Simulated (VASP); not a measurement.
OSZICAR of a VASP run on GaN (wurtzite):

File OSZICAR:
```
       N       E                     dE             d eps       ncg     rms          rms(c)
DAV:   1     0.297515065959E+03    0.29752E+03   -0.20162E+04  3550   0.328E+03
DAV:   2     0.126197750468E+02   -0.28490E+03   -0.27537E+03  3688   0.572E+02
DAV:   3    -0.264570994924E+02   -0.39077E+02   -0.38703E+02  3956   0.166E+02
DAV:   4    -0.282201628459E+02   -0.17631E+01   -0.17576E+01  4834   0.369E+01
DAV:   5    -0.282473628910E+02   -0.27200E-01   -0.27184E-01  3838   0.430E+00    0.108E+01
DAV:   6    -0.242151172971E+02    0.40322E+01   -0.15369E+01  6244   0.573E+01    0.307E+00
DAV:   7    -0.243388584292E+02   -0.12374E+00   -0.17098E+00  3696   0.118E+01    0.267E+00
DAV:   8    -0.243397509832E+02   -0.89255E-03   -0.29803E-01  5666   0.841E+00    0.904E-01
DAV:   9    -0.243157444813E+02    0.24007E-01   -0.12059E-01  6150   0.586E+00    0.349E-01
DAV:  10    -0.243168036108E+02   -0.10591E-02   -0.63112E-03  4104   0.900E-01    0.148E-01
DAV:  11    -0.243167028221E+02    0.10079E-03   -0.17019E-03  5234   0.764E-01    0.321E-02
DAV:  12    -0.243167203261E+02   -0.17504E-04   -0.19905E-04  3810   0.110E-01    0.181E-02
DAV:  13    -0.243167194549E+02    0.87115E-06   -0.38036E-05  4876   0.138E-01    0.125E-02
DAV:  14    -0.243167199118E+02   -0.45693E-06   -0.52045E-06  5362   0.371E-02    0.185E-03
DAV:  15    -0.243167199299E+02   -0.18066E-07   -0.86160E-07  4620   0.129E-02
   1 F= -.24316720E+02 E0= -.24316720E+02  d E =-.243167E+02
       N       E                     dE             d eps       ncg     rms          rms(c)
DAV:   1    -0.243158640931E+02    0.85582E-03   -0.70763E-01  3432   0.655E+00    0.102E-01
DAV:   2    -0.243183599258E+02   -0.24958E-02   -0.25674E-02  4224   0.147E+00    0.531E-02
DAV:   3    -0.243183708031E+02   -0.10877E-04   -0.77593E-04  4346   0.259E-01    0.350E-02
DAV:   4    -0.243183352769E+02    0.35526E-04   -0.14474E-04  5044   0.154E-01    0.651E-03
DAV:   5    -0.243183397938E+02   -0.45169E-05   -0.46846E-05  3752   0.543E-02    0.706E-03
DAV:   6    -0.243183396215E+02    0.17228E-06   -0.11962E-06  4572   0.142E-02    0.313E-03
DAV:   7    -0.243183395782E+02    0.43339E-07   -0.38826E-07  3668   0.605E-03
   2 F= -.24318340E+02 E0= -.24318340E+02  d E =-.161965E-02
       N       E                     dE             d eps       ncg     rms          rms(c)
DAV:   1    -0.243183355783E+02    0.40432E-05   -0.95345E-03  3432   0.759E-01    0.116E-02
DAV:   2    -0.243183681965E+02   -0.32618E-04   -0.33554E-04  4232   0.167E-01    0.614E-03
DAV:   3    -0.243183683134E+02   -0.11694E-06   -0.99389E-06  4348   0.292E-02    0.403E-03
DAV:   4    -0.243183678550E+02    0.45840E-06   -0.18698E-06  4372   0.179E-02    0.722E-04
DAV:   5    -0.243183679218E+02   -0.66788E-07   -0.69773E-07  3672   0.698E-03
   3 F= -.24318368E+02 E0= -.24318368E+02  d E =-.164799E-02
```

### Question
Which electronic solver shows in the log?

### Answer
It is blocked Davidson (ALGO = Normal, or the opening steps of other solvers). The INCAR had ALGO = Normal.

### Question
Can the final energy be trusted as converged?

### Answer
The run converged. It stopped with EDIFF = 1E-7, NELM = 100, NSW = 30 and EDIFFG = -0.01 after 3 ionic steps (PBE GGA, plane waves, VASP's PBE PAW potentials (set 64)).

The compound is GaN in the wurtzite structure. This cell was strained or had an atom moved on purpose. Symmetry was kept, so distortions that lower it aren't found.
